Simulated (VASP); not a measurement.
These are PBEsol GGA, VASP's PBE PAW potentials (set 64) (plane waves; VASP 6.6.1) values and carry that method's errors.

Input for VASP

### POSCAR
```
Li2Se
1
    0.0000000000     2.9854506504     2.9854506504
    2.9854506504     0.0000000000     2.9854506504
    2.9854506504     2.9854506504     0.0000000000
Li Se
2 1
Direct
  0.2500000000   0.2500000000   0.2500000000
  0.7500000000   0.7500000000   0.7500000000
  0.0000000000   1.0000000000   0.0000000000
```

**KPOINTS**
```
Automatic mesh
0
Gamma
6 6 6
0 0 0
```

### INCAR
```
ALGO=Normal
EDIFF=1E-6
EDIFFG=-0.02
ENCUT=520
GGA=PS
IBRION=2
ISIF=3
ISMEAR=0
LASPH=.True.
LCHARG=.False.
LMAXMIX=4
LREAL=.False.
LWAVE=.False.
NELM=100
NSW=60
PREC=Accurate
SIGMA=0.05
SYSTEM=Li2Se
```

POTCAR, in this order: Li_sv Se (PBE.64 set). Program: vasp_std.

Output of the run:

**OSZICAR**
```
       N       E                     dE             d eps       ncg     rms          rms(c)
DAV:   1     0.354176012420E+02    0.35418E+02   -0.57637E+03   320   0.117E+03
DAV:   2    -0.602463325340E+01   -0.41442E+02   -0.39530E+02   414   0.191E+02
DAV:   3    -0.115226326083E+02   -0.54980E+01   -0.54758E+01   540   0.526E+01
DAV:   4    -0.117634444748E+02   -0.24081E+00   -0.24073E+00   482   0.118E+01
DAV:   5    -0.117662612348E+02   -0.28168E-02   -0.28167E-02   484   0.133E+00    0.275E+00
DAV:   6    -0.115797354148E+02    0.18653E+00   -0.31487E-01   344   0.244E+00    0.168E+00
DAV:   7    -0.115555951786E+02    0.24140E-01   -0.15059E-01   446   0.186E+00    0.686E-01
DAV:   8    -0.115587020203E+02   -0.31068E-02   -0.17244E-02   412   0.991E-01    0.194E-01
DAV:   9    -0.115586416765E+02    0.60344E-04   -0.12159E-03   458   0.196E-01    0.995E-02
DAV:  10    -0.115588070759E+02   -0.16540E-03   -0.24637E-04   360   0.115E-01    0.390E-02
DAV:  11    -0.115588068982E+02    0.17772E-06   -0.15870E-05   410   0.334E-02    0.189E-02
DAV:  12    -0.115588085270E+02   -0.16288E-05   -0.83043E-06   360   0.190E-02    0.706E-03
DAV:  13    -0.115588081924E+02    0.33457E-06   -0.91939E-07   246   0.812E-03
   1 F= -.11558808E+02 E0= -.11558808E+02  d E =-.115588E+02
       N       E                     dE             d eps       ncg     rms          rms(c)
DAV:   1    -0.115607533069E+02   -0.19448E-02   -0.26269E-02   326   0.117E+00    0.223E-01
DAV:   2    -0.115596928108E+02    0.10605E-02   -0.40601E-03   406   0.480E-01    0.124E-01
DAV:   3    -0.115594559692E+02    0.23684E-03   -0.83892E-04   340   0.166E-01    0.537E-02
DAV:   4    -0.115594453246E+02    0.10645E-04   -0.42734E-05   516   0.476E-02    0.192E-02
DAV:   5    -0.115594440873E+02    0.12373E-05   -0.87431E-06   614   0.219E-02    0.905E-03
DAV:   6    -0.115594436035E+02    0.48380E-06   -0.78074E-07   178   0.101E-02
   2 F= -.11559444E+02 E0= -.11559444E+02  d E =-.635411E-03
```

OUTCAR:
```
------------------------ aborting loop because EDIFF is reached ----------------------------------------
  FORCE on cell =-STRESS in cart. coord.  units (eV):
  Direction    XX          YY          ZZ          XY          YZ          ZX
  --------------------------------------------------------------------------------------
  Total       -0.0578934     -0.0578934     -0.0578934      0.0000000     -0.0000000      0.0000000
  in kB       -1.7543073     -1.7543073     -1.7543073      0.0000000     -0.0000000      0.0000000
  external PRESSURE =      -1.7543073 kB  Pullay stress =       0.0000000 kB
  volume of cell :       52.87
      direct lattice vectors                 reciprocal lattice vectors
     0.000000000  2.978982600  2.978982600    -0.167842538  0.167842538  0.167842538
     2.978982600  0.000000000  2.978982600     0.167842538 -0.167842538  0.167842538
     2.978982600  2.978982600  0.000000000     0.167842538  0.167842538 -0.167842538
 POSITION                                       TOTAL-FORCE (eV/Angst)
 -----------------------------------------------------------------------------------
      1.48949      1.48949      1.48949         0.000000      0.000000      0.000000
      4.46847      4.46847      4.46847        -0.000000     -0.000000     -0.000000
      5.95797      5.95797      5.95797         0.000000     -0.000000      0.000000
 -----------------------------------------------------------------------------------
    total drift:                               -0.000000      0.000000      0.000000
  FREE ENERGIE OF THE ION-ELECTRON SYSTEM (eV)
  ---------------------------------------------------
  free  energy   TOTEN  =       -11.5594436035 eV

  energy  without entropy=      -11.5594436035  energy(sigma->0) =      -11.55944360

 reached required accuracy - stopping structural energy minimisation
```
(Selected blocks of OUTCAR.)

CONTCAR:
```
Li2Se
   1.00000000000000
     0.0000000000000000    2.9789826001078636    2.9789826001078636
     2.9789826001078636    0.0000000000000000    2.9789826001078636
     2.9789826001078636    2.9789826001078636    0.0000000000000000
  Li              Se
     2     1
Direct
     0.2500000000000000    0.2500000000000000    0.2500000000000000
     0.7500000000000000    0.7500000000000000    0.7500000000000000
     1.0000000000000000    1.0000000000000000    1.0000000000000000
```

The compound is Li2Se in the antifluorite structure. This run relaxes it. Symmetry was kept, so distortions that lower it aren't found. The start is the result of an earlier pass.
